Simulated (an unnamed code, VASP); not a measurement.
## MoS2 (2H-MoS2 bilayer, 3R (AB)) in two plane-wave programs

Wanted: the spread between two codes on one cell, functional and k mesh. Of the first pair: The structure shown is the start of the unnamed-code relaxation below; VASP solves that cell, so the two are compared at the walk's first step.

Program: the unnamed code. Level of theory: plane waves, with VASP 6.6.1 beside it; PBE with D3(BJ). Results are calculated unless marked as measured.

### Step 1. The starting structure

The cell holds 6 atoms: 4 S and 2 Mo. Cell: a = 3.180 Å, b = 3.180 Å, c = 50.025 Å, α = 90.0°, β = 90.0°, γ = 120.0°. Vacuum lies along c.

### Step 2. The unnamed code: relaxation, PBE with D3(BJ)

The unnamed code runs on its default PAW (the set named soft_2) files.

The two programs are compared at the cell with which this relaxation starts, whose forces are those of its first step.

File input.yaml:

```yaml
crystal:
  lattice:
    - [3.18, 0.0, 0.0]
    - [-1.59, 2.753960784, 0.0]
    - [0.0, 0.0, 50.0251954735]
  atoms:
    - { symbol: S, position: [0.3333333333, 0.6666666667, 0.4047960195] }
    - { symbol: Mo, position: [0.0, 0.0, 0.4374055646] }
    - { symbol: S, position: [0.3333333333, 0.6666666667, 0.4700151097] }
    - { symbol: S, position: [0.6666666667, 0.3333333333, 0.5299848903] }
    - { symbol: Mo, position: [0.3333333333, 0.6666666667, 0.5625944354] }
    - { symbol: S, position: [0.6666666667, 0.3333333333, 0.5952039805] }
  periodic: [true, true, false]
kpoints:
  mp_grid: { grid: [12, 12, 1] }
hamiltonian:
  xc: pbe
  dispersion: d3bj
scf:
  occupations: { method: fermi_dirac, width: 0.05 }
  convergence: { dr2_threshold: 1.0e-09 }
relax:
  f_tol: 0.004
  max_steps: 90
  cell: {}
output:
  write_potential: true
  write_density: true
  volumetric_format: npy
```

Launch:

```sh
$ dft run input.yaml --threads 2 --pin off --max-ram 4096MiB --backend cpu --events-out ev --progress --plain --runs-dir out
```

Numbers of over 12 decimals in the logs are rounded to 6 here.

The program printed:

```text
Warning: relax.cell: scf.convergence.dr2_threshold = 1e-9 eV is looser than the 1.57383960415e-10 eV advised for a relaxation that steers and ends on the stress (1e-10 eV for each atom of the cell: 6, times the square of relax.cell.stress_2d_tol = 0.05 N/m over 19.5 Å (the atoms' height at the walk's start and 5 Å past either face), 2.561e-2 GPa, over a crystal's default 0.05). What an SCF threshold leaves in a stress goes as its square root, and in the free energy as the threshold itself, and one threshold admits the most on a small cell: [figures from the program's tests cut] Set scf.convergence.dr2_threshold to 1.57383960415e-10 eV or tighter. [rest of the remark cut]
Engine: dft, x86_64-unknown-linux-gnu
Pseudopotentials: kind: paw
Pseudopotential: S, paw, valence charge 6, recommended cutoff 420 eV (normal), S.paw
Pseudopotential: Mo, paw, valence charge 14, recommended cutoff 420 eV (normal), Mo.paw
Functional definition: PBE
  parameter kappa = 0.804
  parameter beta = 0.066725
  exchange = pbe_x(kappa = kappa, mu = beta*pi^2/3)
  correlation = pbe_c(beta = beta)
Crystal: 6 atoms, lattice volume = 438.100 Å³
Basis set: ecut = 420 eV, 8603 PW (Γ), exchange–correlation on 48×48×720 points (8 copies of the dense FFT grid, shifted against one another)
Bands: 32, of which v1, the nominal top of the filled ones, is band 26 counted from 1 (25 counted from 0)
Symmetry: 6 space group operations
Space group: P3m1 (ITA 156), of the structure as read, at distance tolerance 7.6e-5 Å
k-points: 19 of 144 (time reversal used)
Non-local potential: S, projectors of the file, l = 0: 2, l = 1: 2, l = 2: 2
Non-local potential: Mo, projectors of the file, l = 0: 3, l = 1: 2, l = 2: 2, l = 3: 1
PAW form: soft (Blöchl's): semilocal exchange-correlation on the pseudo side does not see the compensation charge
PAW one-centre angular grid: S, 110 points (default); XC on 64 Gauss nodes
PAW one-centre angular grid: Mo, 590 points (default); XC on 64 Gauss nodes
Initial density: superposition of atomic densities (neutral atoms: chi_scale 0, normalization atom), corrected by the library's trained network
Initial wavefunctions: pseudopotential atomic-orbital guess
Functional: x = pbe(κ = 0.804, μ = 0.219515), c = pbe(β = 0.066725)
SCF iter   1: F=—  HF=-13527.579974 eV  |F-HF|=—  |Δ(HF+E_count)|=         —  Δρ=2.91e-3  dr2=1.00e-1  ethr=1.77e-3  ⟨swp⟩=15.1  Hψ=4787  notcnv=0
preconditioner: auto → Resta (q_TF=auto, 1.913 Å⁻¹)  ε∞=3.0  [insulator: Δε(μ)=1.276 eV  Ē_g=7.454 eV  σ=0.050 eV  W_gap=1.00  n_scr=30 (ndim 8)  ℏωp=10.6 eV  f_vac=0.734  D(μ)=0.00/eV (n_scr^D=0)  ε∞_Penn≈3.0  vacuum switching on, ρ_ref=4.0e-3 e/Å³]
SCF iter   2: F=—  HF=-13527.596491 eV  |F-HF|=—  |Δ(HF+E_count)|=   1.65e-2  Δρ=2.42e-3  dr2=1.61e-1  ethr=1.93e-4  ⟨swp⟩=4.2  Hψ=1351  notcnv=0  defer=3
SCF iter   3: F=—  HF=-13527.583742 eV  |F-HF|=—  |Δ(HF+E_count)|=   1.27e-2  Δρ=1.38e-3  dr2=2.20e-3  ethr=1.93e-4  ⟨swp⟩=2.8  Hψ=990  notcnv=0  defer=3
SCF iter   4: F=—  HF=-13527.589139 eV  |F-HF|=—  |Δ(HF+E_count)|=   5.40e-3  Δρ=4.97e-4  dr2=3.06e-3  ethr=4.24e-6  ⟨swp⟩=3.3  Hψ=1432  notcnv=0  defer=3
SCF iter   5: F=—  HF=-13527.588786 eV  |F-HF|=—  |Δ(HF+E_count)|=   3.53e-4  Δρ=1.29e-4  dr2=2.48e-4  ethr=4.24e-6  ⟨swp⟩=3.0  Hψ=968  notcnv=0  defer=3
SCF iter   6: F=—  HF=-13527.588772 eV  |F-HF|=—  |Δ(HF+E_count)|=   1.40e-5  Δρ=4.92e-5  dr2=1.40e-5  ethr=4.77e-7  ⟨swp⟩=3.3  Hψ=1224  notcnv=0  defer=3
SCF iter   7: F=—  HF=-13527.588775 eV  |F-HF|=—  |Δ(HF+E_count)|=   3.41e-6  Δρ=1.68e-5  dr2=9.45e-6  ethr=2.70e-8  ⟨swp⟩=3.5  Hψ=1467  notcnv=0  defer=3
SCF iter   8: F=—  HF=-13527.588776 eV  |F-HF|=—  |Δ(HF+E_count)|=   3.00e-7  Δρ=1.16e-5  dr2=4.86e-6  ethr=1.82e-8  ⟨swp⟩=2.5  Hψ=878  notcnv=0  defer=3
SCF iter   9: F=—  HF=-13527.588644 eV  |F-HF|=—  |Δ(HF+E_count)|=   1.32e-4  Δρ=6.08e-6  dr2=7.49e-7  ethr=9.34e-9  ⟨swp⟩=2.2  Hψ=789  notcnv=0  defer=3
SCF iter  10: F=—  HF=-13527.588644 eV  |F-HF|=—  |Δ(HF+E_count)|=   3.44e-8  Δρ=1.70e-6  dr2=3.98e-8  ethr=1.44e-9  ⟨swp⟩=3.4  Hψ=1198  notcnv=0  defer=3
SCF iter  11: F=—  HF=-13527.588644 eV  |F-HF|=—  |Δ(HF+E_count)|=   4.61e-9  Δρ=1.99e-6  dr2=5.28e-8  ethr=7.66e-11  ⟨swp⟩=3.5  Hψ=1356  notcnv=0  defer=3
SCF iter  12: F=—  HF=-13527.588644 eV  |F-HF|=—  |Δ(HF+E_count)|=   4.90e-9  Δρ=4.98e-7  dr2=7.36e-9  ethr=7.66e-11  ⟨swp⟩=2.5  Hψ=885  notcnv=0  defer=3
[...]
SCF iter   3: F=—  HF=-13527.800624 eV  |F-HF|=—  |Δ(HF+E_count)|=   2.52e-6  Δρ=4.19e-5  dr2=1.83e-5  ethr=3.25e-8  ⟨swp⟩=3.3  Hψ=1251  notcnv=0
SCF iter   4: F=—  HF=-13527.800624 eV  |F-HF|=—  |Δ(HF+E_count)|=   6.39e-8  Δρ=8.24e-6  dr2=5.74e-7  ethr=3.25e-8  ⟨swp⟩=2.4  Hψ=835  notcnv=0
SCF iter   5: F=—  HF=-13527.800490 eV  |F-HF|=—  |Δ(HF+E_count)|=   1.35e-4  Δρ=5.26e-6  dr2=2.02e-7  ethr=1.10e-9  ⟨swp⟩=3.4  Hψ=1413  notcnv=0
SCF iter   6: F=—  HF=-13527.800490 eV  |F-HF|=—  |Δ(HF+E_count)|=   7.23e-9  Δρ=2.42e-6  dr2=3.96e-8  ethr=3.88e-10  ⟨swp⟩=1.9  Hψ=875  notcnv=0
SCF iter   7: F=—  HF=-13527.800490 eV  |F-HF|=—  |Δ(HF+E_count)|=   2.67e-9  Δρ=7.65e-7  dr2=1.27e-8  ethr=7.62e-11  ⟨swp⟩=3.1  Hψ=1172  notcnv=0
SCF iter   8: F=-13527.800490 eV  HF=-13527.800490 eV  |F-HF|=2.20e-10  |Δ(HF+E_count)|=  9.46e-10  Δρ=2.26e-7  dr2=3.57e-10  ethr=1.92e-12  ⟨swp⟩=11.2  Hψ=5813  notcnv=0
SCF 6 converged in 8 iterations: F = -13527.800490 eV  dr2 = 3.57e-10
relax step   6: F+E_penalty+E_count = -13527.80048956 eV  Δ(F+E_penalty+E_count) = -2.941e-5 eV  max|allowed force component| = 1.133e-2 eV/Å  Δτ_max = 0.0030 Å  P = -0.021 N/m  Ω = 430.828 Å³  energy of the carried Pulay correction = +1.861e-4 eV  fix = [c, alpha, beta]  reactions: c -0.000 N/m  (8 SCF iters, accepted)
[...]
relax step   7: F+E_penalty+E_count = -13527.80049415 eV  Δ(F+E_penalty+E_count) = -4.585e-6 eV  max|allowed force component| = 6.810e-4 eV/Å  Δτ_max = 0.0006 Å  P = +0.002 N/m  Ω = 430.831 Å³  energy of the carried Pulay correction = +1.860e-4 eV  fix = [c, alpha, beta]  reactions: c +0.000 N/m  (7 SCF iters, accepted)
[...]
relax step   8: F+E_penalty+E_count = -13527.80029556 eV  Δ(F+E_penalty+E_count) = +1.986e-4 eV  max|allowed force component| = 7.135e-4 eV/Å  Δτ_max = 0.0000 Å  P = +0.003 N/m  Ω = 430.831 Å³  fix = [c, alpha, beta]  reactions: c +0.000 N/m  stress off target by 3.36e-3 N/m on what of the cell is left free  SCF on the basis re-selected at this cell (its energy is not comparable with the rows above)  (5 SCF iters)
basis re-selected at this cell: Δ(F+E_penalty+E_count) = +1.986e-4 eV, ΔP = +0.002 N/m vs the last step (what re-selecting the basis moved, of the pressure what is left beyond the Pulay correction that the steps carried, after the strain that the cell walked since its last selection, with what the two solves' SCF thresholds leave and, on support functions, any second-order correction that the steps lacked; it is no m [...]
SCF converged after 5 iterations
Free energy (F): -13527.800296 eV
Harris-Foulkes:  -13527.800296 eV  (|F-HF|=3.02e-10)
Internal energy: -13527.800295 eV  (E = F + TS)
E sigma→0 (E₀):  -13527.800295 eV
Entropy (-TS):   -0.000000 eV (-0.000 meV/atom)
Fermi energy:    -4.832324 eV
--- Per-component energies (eV) ---
  E_band       = -1152.671207
  E_kinetic    = 1313.432641
  E_local      = -253033.790178  (includes V_loc(G=0)·N_el)
  E_nonlocal   = 398.432620
  E_hartree    = 125643.391135
  E_xc         = -757.556273
  E_vxc        = -810.740578  (∫ρ·V_xc dr)
  E_paw        = -8803.145373  (= ΣΔE_a)
  E_vpaw       = -306.788640  (= ΣTr[D̂ρ^β])
  E_aug_tail   = 0.000079  (compensation charges beyond the density's cutoff)
  E_ewald      = 121713.693758
  E_disp       = -2.258705  (pairwise vdW)
  E_smearing   = -0.000000  (= −TS)
  E_closure    = -0.000000  (closes the sum)
  Σ components = -13527.800296   (vs F -13527.800296, Δ=0.00e0)
--- Forces (eV/Å), atoms counted from 1 ---
  atom   1  S      0.00000000    -0.00000000    -0.00052857
  atom   2  Mo    -0.00000000    -0.00000000     0.00004923
  atom   3  S      0.00000000    -0.00000000     0.00050914
  atom   4  S      0.00000000    -0.00000000    -0.00071406
  atom   5  Mo    -0.00000000    -0.00000000    -0.00002894
  atom   6  S      0.00000000    -0.00000000     0.00071004
  max |Σ_I F_I| component: 3.16e-6 eV/Å
--- 2D stress c σ (N/m, compression-positive) ---
        0.003359       0.000000      -0.000000
        0.000000       0.003359       0.000000
       -0.000000       0.000000       0.000000
  P = ½ c Tr σ = 0.0034 N/m
--- Band table (eV; the first three rows and the last of 19) ---
  k-point 0: bands = [... 22 lower, -7.3493, -7.1904, -6.1928, -5.3777, -3.1543, -3.1543, -3.0614, -3.0614, ... 2 higher]
  k-point 1: bands = [... 22 lower, -7.2550, -6.8410, -6.2090, -5.5328, -3.2638, -3.1980, -3.1500, -3.0759, ... 2 higher]
  k-point 2: bands = [... 22 lower, -7.2391, -6.7840, -6.3565, -6.0193, -3.6988, -3.4546, -3.3401, -3.3008, ... 2 higher]
  k-point 18: bands = [... 22 lower, -8.1979, -8.0329, -5.9687, -5.8829, -4.1892, -4.1173, -2.9684, -2.9536, ... 2 higher]
  the weakly bound empty levels are not read free of the cell's end (no_gap_told)
--- Relaxed structure (7 steps of the walk, 7 accepted, 1 SCFs on fresh bases) ---
  F+E_penalty+E_count = -13527.80029556 eV   max|allowed force component| = 7.135e-4 eV/Å   (the final SCF, on the basis selected at the relaxed cell)
  cell:  # Å, volume = 430.8309 Å³
    - [3.153506, 0.0, 0]
    - [-1.576753, 2.731017, 0]
    - [0, 0, 50.0251954735]
  atoms:
    - { symbol: S, position: [0.333333, 0.666667, 0.408517] }
    - { symbol: Mo, position: [-1.8503717076816678e-17, -2.4671622769088907e-17, 0.439854] }
    - { symbol: S, position: [0.333333, 0.666667, 0.471111] }
    - { symbol: S, position: [0.666667, 0.333333, 0.528879] }
    - { symbol: Mo, position: [0.333333, 0.666667, 0.560160] }
    - { symbol: S, position: [0.666667, 0.333333, 0.591479] }
```

Wall time 4.3 min (2 threads of Intel Xeon at 2.50GHz (Skylake/Cascade Lake), shared host); peak memory 0.72 GiB.

In the SCF lines HF is the Harris–Foulkes energy and dr2 the Hartree energy of the density residual, in eV; the loop may stop once dr2 is under the threshold and the program's other checks hold. Hψ counts applications of the Hamiltonian.

[end of part 1 of 2]

[Lines on the potential files, build, host, timing and source positions are cut from VASP's logs without a mark.]

[Logs are printed without paths, hosts, clocks, repeated set-up lines and the standing remarks that a program may print on its own settings, such as how far it seeks lower states.]

[Hosts, paths, dates, database ids (printed as entryN), source tags and the programs' standing remarks are cut or masked in the printed files.]

[VASP runs that did not converge can be left out without a line of their own.]
